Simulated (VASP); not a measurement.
Computed with PBEsol GGA, VASP's PBE PAW potentials (set 64) (plane waves; VASP).

VASP input:

**POSCAR**
```
GeS2
1
    5.8576104218     0.0000000000     0.3897995632
    0.0000000000     6.3694793347     0.0000000000
   -0.6148999984     0.0000000000     8.0547610025
Ge S
4 8
Direct
  0.2503372776   0.9991330218   0.9998524172
  0.7496627224   0.4991330218   0.5001475828
  0.7496627224   0.0008669782   0.0001475828
  0.2503372776   0.5008669782   0.4998524172
  0.9987213151   0.3030514113   0.3619846812
  0.0012786849   0.8030514113   0.1380153188
  0.0012786849   0.6969485887   0.6380153188
  0.9987213151   0.1969485887   0.8619846812
  0.4992981543   0.6935874019   0.3584034159
  0.5007018457   0.1935874019   0.1415965841
  0.5007018457   0.3064125981   0.6415965841
  0.4992981543   0.8064125981   0.8584034159
```

KPOINTS:
```
Automatic mesh
0
Gamma
4 3 3
0 0 0
```

**INCAR**
```
ALGO  =  Normal
EDIFF  =  1E-6
EDIFFG  =  -0.02
ENCUT  =  400
GGA  =  PS
IBRION  =  2
ISIF  =  3
ISMEAR  =  0
LASPH  =  T
LCHARG  =  F
LMAXMIX  =  4
LREAL  =  F
LWAVE  =  F
NELM  =  100
NSW  =  60
PREC  =  Accurate
SIGMA  =  0.05
SYSTEM  =  GeS2
```

POTCAR, in this order: Ge_d S (PBE.64 set). Program: vasp_std.

Output of the run:

### OSZICAR
```
...
DAV:   6    -0.584086812488E+02    0.23559E-05   -0.38515E-05  2410   0.326E-02    0.123E-02
DAV:   7    -0.584086808349E+02    0.41391E-06   -0.36364E-06  1770   0.195E-02
   4 F= -.58408681E+02 E0= -.58408681E+02  d E =-.619722E-02
       N       E                     dE             d eps       ncg     rms          rms(c)
DAV:   1    -0.585089065908E+02   -0.10023E+00   -0.38221E+00  2114   0.120E+01    0.215E+00
DAV:   2    -0.584453891000E+02    0.63517E-01   -0.29901E-01  2284   0.472E+00    0.110E+00
DAV:   3    -0.584206218419E+02    0.24767E-01   -0.36515E-02  2564   0.123E+00    0.594E-01
DAV:   4    -0.584144612175E+02    0.61606E-02   -0.12024E-02  2486   0.583E-01    0.183E-01
DAV:   5    -0.584143966721E+02    0.64545E-04   -0.19657E-03  2006   0.284E-01    0.908E-02
DAV:   6    -0.584144031243E+02   -0.64522E-05   -0.14650E-04  2340   0.567E-02    0.269E-02
DAV:   7    -0.584144056526E+02   -0.25283E-05   -0.19515E-05  2378   0.458E-02    0.103E-02
DAV:   8    -0.584144058544E+02   -0.20184E-06   -0.35694E-06  1716   0.122E-02
   5 F= -.58414406E+02 E0= -.58414406E+02  d E =-.119222E-01
       N       E                     dE             d eps       ncg     rms          rms(c)
DAV:   1    -0.584560941238E+02   -0.41688E-01   -0.10228E+00  2292   0.877E+00    0.119E+00
DAV:   2    -0.584299891269E+02    0.26105E-01   -0.89132E-02  2328   0.294E+00    0.635E-01
DAV:   3    -0.584202935169E+02    0.96956E-02   -0.18696E-02  2402   0.114E+00    0.232E-01
DAV:   4    -0.584193894863E+02    0.90403E-03   -0.27199E-03  2396   0.290E-01    0.113E-01
DAV:   5    -0.584192228911E+02    0.16660E-03   -0.22881E-04  2332   0.900E-02    0.366E-02
DAV:   6    -0.584192208840E+02    0.20071E-05   -0.69720E-05  2306   0.947E-02    0.138E-02
DAV:   7    -0.584192206102E+02    0.27377E-06   -0.44375E-06  1950   0.137E-02
   6 F= -.58419221E+02 E0= -.58419221E+02  d E =-.481476E-02
       N       E                     dE             d eps       ncg     rms          rms(c)
DAV:   1    -0.587276065519E+02   -0.30839E+00   -0.85140E+00  2280   0.257E+01    0.343E+00
DAV:   2    -0.585146761154E+02    0.21293E+00   -0.73875E-01  2310   0.828E+00    0.182E+00
DAV:   3    -0.584361254246E+02    0.78551E-01   -0.14210E-01  2458   0.302E+00    0.704E-01
DAV:   4    -0.584270211463E+02    0.91043E-02   -0.21369E-02  2502   0.806E-01    0.312E-01
DAV:   5    -0.584258039110E+02    0.12172E-02   -0.21337E-03  2148   0.249E-01    0.936E-02
DAV:   6    -0.584258178968E+02   -0.13986E-04   -0.48874E-04  2140   0.243E-01    0.421E-02
DAV:   7    -0.584258216857E+02   -0.37888E-05   -0.28465E-05  2460   0.342E-02    0.158E-02
DAV:   8    -0.584258225326E+02   -0.84688E-06   -0.35770E-06  1618   0.109E-02
   7 F= -.58425823E+02 E0= -.58425823E+02  d E =-.114167E-01
       N       E                     dE             d eps       ncg     rms          rms(c)
DAV:   1    -0.584586840705E+02   -0.32862E-01   -0.92007E-01  2286   0.825E+00    0.113E+00
DAV:   2    -0.584353122744E+02    0.23372E-01   -0.80278E-02  2322   0.277E+00    0.599E-01
DAV:   3    -0.584267060751E+02    0.86062E-02   -0.16468E-02  2402   0.105E+00    0.222E-01
DAV:   4    -0.584258515316E+02    0.85454E-03   -0.24258E-03  2460   0.271E-01    0.108E-01
DAV:   5    -0.584257022518E+02    0.14928E-03   -0.20853E-04  2276   0.861E-02    0.345E-02
DAV:   6    -0.584257005572E+02    0.16947E-05   -0.66940E-05  2282   0.941E-02    0.133E-02
DAV:   7    -0.584257002900E+02    0.26722E-06   -0.40898E-06  1846   0.135E-02
   8 F= -.58425700E+02 E0= -.58425700E+02  d E =-.112944E-01
       N       E                     dE             d eps       ncg     rms          rms(c)
DAV:   1    -0.584429487425E+02   -0.17248E-01   -0.66871E-01  2132   0.549E+00    0.839E-01
DAV:   2    -0.584331449014E+02    0.98038E-02   -0.50740E-02  2358   0.204E+00    0.424E-01
DAV:   3    -0.584292421838E+02    0.39027E-02   -0.61107E-03  2384   0.624E-01    0.208E-01
DAV:   4    -0.584283990158E+02    0.84317E-03   -0.16950E-03  2682   0.220E-01    0.855E-02
DAV:   5    -0.584283548402E+02    0.44176E-04   -0.26103E-04  1998   0.985E-02    0.289E-02
DAV:   6    -0.584283552473E+02   -0.40708E-06   -0.20747E-05  2290   0.310E-02    0.971E-03
DAV:   7    -0.584283544247E+02    0.82263E-06   -0.13649E-06  1202   0.138E-02
   9 F= -.58428354E+02 E0= -.58428354E+02  d E =-.265413E-02
       N       E                     dE             d eps       ncg     rms          rms(c)
DAV:   1    -0.584827466383E+02   -0.54391E-01   -0.24265E+00  2144   0.105E+01    0.161E+00
DAV:   2    -0.584475525111E+02    0.35194E-01   -0.18446E-01  2352   0.383E+00    0.808E-01
DAV:   3    -0.584336054100E+02    0.13947E-01   -0.20704E-02  2452   0.113E+00    0.405E-01
DAV:   4    -0.584303355212E+02    0.32699E-02   -0.61287E-03  2640   0.449E-01    0.155E-01
DAV:   5    -0.584302091856E+02    0.12634E-03   -0.11426E-03  2026   0.216E-01    0.530E-02
DAV:   6    -0.584302152432E+02   -0.60576E-05   -0.66654E-05  2288   0.532E-02    0.205E-02
DAV:   7    -0.584302144162E+02    0.82704E-06   -0.75552E-06  1924   0.327E-02
  10 F= -.58430214E+02 E0= -.58430214E+02  d E =-.451413E-02
       N       E                     dE             d eps       ncg     rms          rms(c)
DAV:   1    -0.584311719201E+02   -0.95668E-03   -0.47329E-02  2150   0.145E+00    0.222E-01
DAV:   2    -0.584304772769E+02    0.69464E-03   -0.36152E-03  2358   0.552E-01    0.113E-01
DAV:   3    -0.584302017556E+02    0.27552E-03   -0.44009E-04  2388   0.168E-01    0.545E-02
DAV:   4    -0.584301427124E+02    0.59043E-04   -0.11778E-04  2656   0.553E-02    0.234E-02
DAV:   5    -0.584301372755E+02    0.54370E-05   -0.17110E-05  2018   0.243E-02    0.831E-03
DAV:   6    -0.584301368741E+02    0.40138E-06   -0.16813E-06  1504   0.116E-02
  11 F= -.58430137E+02 E0= -.58430137E+02  d E =-.443658E-02
       N       E                     dE             d eps       ncg     rms          rms(c)
DAV:   1    -0.584306737419E+02   -0.53647E-03   -0.21823E-02  2156   0.982E-01    0.151E-01
DAV:   2    -0.584303493789E+02    0.32436E-03   -0.16571E-03  2352   0.373E-01    0.759E-02
DAV:   3    -0.584302203395E+02    0.12904E-03   -0.20368E-04  2418   0.114E-01    0.364E-02
DAV:   4    -0.584301970181E+02    0.23321E-04   -0.54693E-05  2642   0.377E-02    0.163E-02
DAV:   5    -0.584301977424E+02   -0.72433E-06   -0.68406E-06  1842   0.158E-02
  12 F= -.58430198E+02 E0= -.58430198E+02  d E =-.449745E-02
       N       E                     dE             d eps       ncg     rms          rms(c)
DAV:   1    -0.584310761211E+02   -0.87910E-03   -0.26105E-02  2378   0.805E-01    0.151E-01
DAV:   2    -0.584308537985E+02    0.22232E-03   -0.14363E-03  2420   0.331E-01    0.794E-02
DAV:   3    -0.584307413490E+02    0.11245E-03   -0.18594E-04  2512   0.776E-02    0.396E-02
DAV:   4    -0.584307151467E+02    0.26202E-04   -0.75230E-05  2084   0.450E-02    0.112E-02
DAV:   5    -0.584307143774E+02    0.76922E-06   -0.13151E-05  2016   0.241E-02    0.661E-03
DAV:   6    -0.584307142013E+02    0.17614E-06   -0.11798E-06  1114   0.893E-03
  13 F= -.58430714E+02 E0= -.58430714E+02  d E =-.516459E-03
       N       E                     dE             d eps       ncg     rms          rms(c)
DAV:   1    -0.584315521737E+02   -0.83780E-03   -0.41793E-02  2378   0.102E+00    0.190E-01
DAV:   2    -0.584311978664E+02    0.35431E-03   -0.23013E-03  2420   0.419E-01    0.100E-01
DAV:   3    -0.584310190573E+02    0.17881E-03   -0.29534E-04  2450   0.991E-02    0.504E-02
DAV:   4    -0.584309770696E+02    0.41988E-04   -0.12488E-04  2124   0.572E-02    0.141E-02
DAV:   5    -0.584309760984E+02    0.97119E-06   -0.21452E-05  2232   0.327E-02    0.855E-03
DAV:   6    -0.584309759627E+02    0.13566E-06   -0.21762E-06  1432   0.131E-02
  14 F= -.58430976E+02 E0= -.58430976E+02  d E =-.778220E-03
```

OUTCAR:
```
------------------------ aborting loop because EDIFF is reached ----------------------------------------
  FORCE on cell =-STRESS in cart. coord.  units (eV):
  Direction    XX          YY          ZZ          XY          YZ          ZX
  --------------------------------------------------------------------------------------
  Total       -0.1728319     -0.0508077      0.0170188      0.0000000      0.0000000     -0.1398662
  in kB       -0.8560565     -0.2516565      0.0842960      0.0000000      0.0000000     -0.6927735
  external PRESSURE =      -0.3411390 kB  Pullay stress =       0.0000000 kB
  volume of cell :      323.47
      direct lattice vectors                 reciprocal lattice vectors
     5.857505474  0.000000000  0.407734561     0.169858769  0.000000000  0.012388777
     0.000000000  6.490468776  0.000000000     0.000000000  0.154072076  0.000000000
    -0.617425279  0.000000000  8.465331261    -0.008181285  0.000000000  0.117532160
  FREE ENERGIE OF THE ION-ELECTRON SYSTEM (eV)
  ---------------------------------------------------
  free  energy   TOTEN  =       -58.4309759627 eV

  energy  without entropy=      -58.4309759627  energy(sigma->0) =      -58.43097596

 reached required accuracy - stopping structural energy minimisation
```
(Selected blocks of OUTCAR.)

CONTCAR:
```
GeS2
   1.00000000000000
     5.8575054738215675    0.0000000000000000    0.4077345613452889
     0.0000000000000000    6.4904687758233059    0.0000000000000000
    -0.6174252791838353    0.0000000000000000    8.4653312613133025
  Ge              S
     4     8
Direct
     0.2498606872161035    0.0006637494686691    0.0001170121727411
     0.7501393127838966    0.5006637494686691    0.4998829878272590
     0.7501393127838966    0.9993362505313309    0.9998829878272589
     0.2498606872161035    0.4993362505313309    0.5001170121727411
     0.9987899211703699    0.3087675599344452    0.3661584623440153
     0.0012100788296302    0.8087675599344454    0.1338415376559847
     0.0012100788296302    0.6912324400655546    0.6338415376559847
     0.9987899211703699    0.1912324400655548    0.8661584623440153
     0.4986167118200188    0.6879767996458507    0.3637551817620174
     0.5013832881799813    0.1879767996458508    0.1362448182379828
     0.5013832881799813    0.3120232003541492    0.6362448182379827
     0.4986167118200188    0.8120232003541493    0.8637551817620173
```

Energy and stress use the plane-wave basis of the starting cell.

The structure was generated: GeS2 was put into the baddeleyite type (P2_1/c), which need not be its known phase. This run relaxes it. Symmetry was kept, so distortions that lower it aren't found. The start is the result of an earlier pass.
